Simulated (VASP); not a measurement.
These are PBE GGA, VASP's PBE PAW potentials (set 64) (plane waves; VASP) values and carry that method's errors.

VASP input:

**POSCAR**
```
C
1.7798260
  0.0000000000   0.9777781648   1.0000000000
  0.9781203331   0.0000000000   1.0000000000
  0.9781203331   0.9777781648   0.0000000000
C
2
Cartesian
  0.0000000000   0.0000000000   0.0000000000
  0.5241981614   0.4888890824   0.5000000000
```

INCAR:
```
! general
SYSTEM=C
PREC  =Accurate
ENCUT =520
LREAL =.FALSE.   ! projection in real space or not
LASPH =.TRUE.   ! aspherical one-centre terms

! electronic loop
EDIFF =1E-6   ! SCF stop (eV)
NELM  =100   ! most electronic steps
ALGO  =Normal   ! blocked Davidson

! smearing
ISMEAR=0   ! Gaussian
SIGMA =0.05

! functional
GGA   =PE

! ions
ISIF  =2   ! forces and stress, cell fixed

! output
LWAVE =.FALSE.
LCHARG=.FALSE.
```

KPOINTS:
```
Regular mesh
0
gamma
 12 12 12
```

POTCAR, in this order: C (PBE.64 set). Program: vasp_std.

Output

OSZICAR:
```
       N       E                     dE             d eps       ncg     rms          rms(c)
DAV:   1    -0.326250115942E+00   -0.32625E+00   -0.51728E+03  7992   0.999E+02
DAV:   2    -0.186747835400E+02   -0.18349E+02   -0.17561E+02 11744   0.112E+02
DAV:   3    -0.187880637916E+02   -0.11328E+00   -0.11328E+00  8264   0.113E+01
DAV:   4    -0.187882595301E+02   -0.19574E-03   -0.19574E-03 11128   0.433E-01
DAV:   5    -0.187882597050E+02   -0.17493E-06   -0.17493E-06  8160   0.524E-03    0.595E+00
DAV:   6    -0.182292378232E+02    0.55902E+00   -0.42752E-01  7944   0.531E+00    0.358E+00
DAV:   7    -0.180416131887E+02    0.18762E+00   -0.46612E-01  9072   0.566E+00    0.853E-01
DAV:   8    -0.180429466826E+02   -0.13335E-02   -0.18777E-03  7816   0.515E-01    0.491E-02
DAV:   9    -0.180429575295E+02   -0.10847E-04   -0.13137E-04 11104   0.103E-01    0.281E-02
DAV:  10    -0.180429701212E+02   -0.12592E-04   -0.12560E-05  8000   0.422E-02    0.667E-03
DAV:  11    -0.180429699533E+02    0.16790E-06   -0.52038E-08  5312   0.270E-03
   1 F= -.18042970E+02 E0= -.18042970E+02  d E =-.425061E-13
```

File OUTCAR:
```
------------------------ aborting loop because EDIFF is reached ----------------------------------------
  FORCE on cell =-STRESS in cart. coord.  units (eV):
  Direction    XX          YY          ZZ          XY          YZ          ZX
  --------------------------------------------------------------------------------------
  Total        2.3482737      2.4629572      0.9599348      0.0000000     -0.3874653      0.0000000
  in kB      348.8703324    365.9082440    142.6123227      0.0000000    -57.5636252      0.0000000
  external PRESSURE =     285.7969663 kB  Pullay stress =       0.0000000 kB
  volume of cell :       10.78
      direct lattice vectors                 reciprocal lattice vectors
     0.000000000  1.740275000  1.779826000    -0.287210406  0.287310914  0.280926338
     1.740884000  0.000000000  1.779826000     0.287210406 -0.287310914  0.280926338
     1.740884000  1.740275000  0.000000000     0.287210406  0.287310914 -0.280926338
 POSITION                                       TOTAL-FORCE (eV/Angst)
 -----------------------------------------------------------------------------------
      0.00000      0.00000      0.00000         2.562826      0.000000      0.000000
      0.93298      0.87014      0.88991        -2.562826      0.000000     -0.000000
 -----------------------------------------------------------------------------------
    total drift:                                0.000002      0.000005     -0.000005
  FREE ENERGIE OF THE ION-ELECTRON SYSTEM (eV)
  ---------------------------------------------------
  free  energy   TOTEN  =       -18.0429699533 eV

  energy  without entropy=      -18.0429699533  energy(sigma->0) =      -18.04296995
```
(Selected blocks of OUTCAR.)

The compound is C in the diamond structure. The cell was not relaxed at this level, atoms are displaced from their ideal sites.
